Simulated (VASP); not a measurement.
A hop in C (diamond): H between neighbouring tetrahedral interstitial sites, in a supercell of 65 atoms. These sites are metastable: neutral H in diamond is lower in energy at the bond centre, so this isn't the barrier for hydrogen that starts from its ground state. Nudged elastic band with 3 images between relaxed ends, without a climbing image, so the barrier is a lower bound. Computed with PBE GGA, VASP's PBE PAW potentials (set 64) (plane waves; VASP). Run with PREC = Normal, LREAL = Auto, ISYM = 0, 400 eV cut-off, 1×1×1 Γ-centred mesh, Gaussian smearing of 0.050 eV, potentials C H.

The supercell is sampled at Γ alone, which is coarse: total energies, pressure and levels can be off, energies of defects by several tenths of an eV.

First end (POSCAR):

```
C64H
1.0
     7.146555    0.000000    0.000000
     0.000000    7.146555    0.000000
     0.000000    0.000000    7.146555
C H
64 1
Direct
     0.500034    0.999736    0.999998
     0.626234    0.123591    0.123869
     0.750090    0.249778    0.000000
     0.874850    0.374978    0.124904
     0.750070    0.999759    0.250043
     0.874870    0.124730    0.375204
     0.999770    0.999946    0.000188
     0.124788    0.124922    0.125144
     0.249546    0.249601    0.999094
     0.374838    0.374911    0.121639
     0.500133    0.500248    0.999133
     0.624876    0.624992    0.125142
     0.749833    0.749986    0.000171
     0.874781    0.874975    0.125369
     0.249505    0.998838    0.249897
     0.374853    0.121317    0.375241
     0.500437    0.249370    0.249693
     0.628558    0.374937    0.375196
     0.750978    0.500274    0.249894
     0.874816    0.625248    0.375213
     0.500144    0.998810    0.500552
     0.624901    0.124905    0.625232
     0.750980    0.249636    0.500524
     0.874834    0.374950    0.625488
     0.749841    0.999968    0.750231
     0.874818    0.125145    0.875221
     0.999602    0.500169    0.999926
     0.123420    0.626319    0.123851
     0.249566    0.750204    0.999977
     0.374785    0.874952    0.124904
     0.998776    0.249683    0.249927
     0.121270    0.374989    0.375233
     0.249245    0.500504    0.249669
     0.374794    0.628577    0.375178
     0.500106    0.751072    0.249901
     0.625074    0.874973    0.375214
     0.999604    0.999761    0.500406
     0.123475    0.123576    0.626585
     0.249288    0.249407    0.500813
     0.374851    0.374933    0.628908
     0.500383    0.500482    0.500751
     0.626209    0.626335    0.626611
     0.750044    0.750215    0.500426
     0.874833    0.875006    0.625022
     0.249634    0.999658    0.750416
     0.374863    0.124643    0.875205
     0.500162    0.249610    0.751311
     0.625127    0.374958    0.875217
     0.750076    0.500162    0.750433
     0.874826    0.624811    0.875164
     0.999522    0.750204    0.250015
     0.124493    0.874982    0.375185
     0.998739    0.500280    0.500521
     0.124785    0.624995    0.625253
     0.249492    0.751054    0.500493
     0.374827    0.874905    0.625491
     0.999606    0.249731    0.750447
     0.124569    0.374932    0.875200
     0.249543    0.500245    0.751322
     0.374828    0.625222    0.875249
     0.500016    0.750168    0.750469
     0.624655    0.874968    0.875212
     0.999805    0.749998    0.750195
     0.124952    0.874948    0.875195
     0.375551    0.375030    0.375701
```

Last end:

```
C64H
1.0
     7.146555    0.000000    0.000000
     0.000000    7.146555    0.000000
     0.000000    0.000000    7.146555
C H
64 1
Direct
     0.499658    0.999961    1.000226
     0.624862    0.124957    0.125228
     0.749844    0.250153    0.000242
     0.874604    0.374778    0.124960
     0.749830    0.999986    0.250419
     0.874629    0.124785    0.375010
     0.999955    0.999958    0.000195
     0.124607    0.124726    0.124961
     0.249832    0.249612    1.000204
     0.375139    0.374625    0.124150
     0.500110    0.499954    1.000215
     0.625056    0.625161    0.124952
     0.749816    0.749780    0.000185
     0.874773    0.874977    0.125194
     0.249802    0.999940    0.249916
     0.375143    0.123864    0.374937
     0.499908    0.249908    0.250204
     0.625968    0.374645    0.374903
     0.749870    0.499969    0.249923
     0.873755    0.625263    0.374928
     0.500122    0.999906    0.500243
     0.625087    0.124707    0.625403
     0.749858    0.249656    0.500215
     0.873783    0.374665    0.625497
     0.749831    0.999984    0.750023
     0.874808    0.124965    0.875221
     0.999546    0.499957    1.000183
     0.124517    0.625255    0.124162
     0.249784    0.750261    1.000219
     0.374978    0.875187    0.124952
     0.998490    0.248644    0.248881
     0.124307    0.374441    0.374681
     0.249821    0.499927    0.246646
     0.375363    0.625456    0.374657
     0.501162    0.751335    0.248831
     0.625016    0.875196    0.375013
     0.999536    1.000024    0.500185
     0.124556    0.123892    0.625516
     0.249850    0.246346    0.500219
     0.375408    0.374396    0.625768
     0.503555    0.499920    0.500195
     0.625908    0.625224    0.625489
     0.749800    0.750260    0.500207
     0.874602    0.875237    0.625385
     0.249848    0.999902    0.750466
     0.375054    0.124689    0.875441
     0.501253    0.248521    0.751590
     0.625075    0.374760    0.875432
     0.749849    0.499944    0.750456
     0.874606    0.625158    0.875395
     0.999741    0.750008    0.250193
     0.124479    0.876061    0.374895
     0.996270    0.499997    0.500228
     0.124276    0.625517    0.625772
     0.249778    0.753592    0.500206
     0.375108    0.875964    0.625503
     0.999811    0.249917    0.750237
     0.124538    0.374633    0.876301
     0.249828    0.499934    0.753901
     0.375115    0.625243    0.876324
     0.499833    0.749946    0.750229
     0.624823    0.874968    0.875202
     0.998445    0.751365    0.751550
     0.124609    0.875171    0.875428
     0.250587    0.500086    0.500786
```

Task: Predict the energy profile and the barrier.

Result: 
| image | path length (Å) | E − E(first end) (eV) |
|---|---|---|
| 0 | 0.00 | 0.000 |
| 1 | 0.39 | 0.274 |
| 2 | 0.78 | 0.652 |
| 3 | 1.18 | 0.274 |
| 4 | 1.57 | 0.000 |
The highest image is number 2 (counting the first end as 0), 0.78 Å along the path. The barrier is 0.65 eV forward and 0.65 eV back; the ends differ by 0.00 eV.

The cell is a supercell with a defect, built from C (diamond): H between interstitial sites. The total moment is imposed (NUPDOWN), so this need not be the lowest spin state.
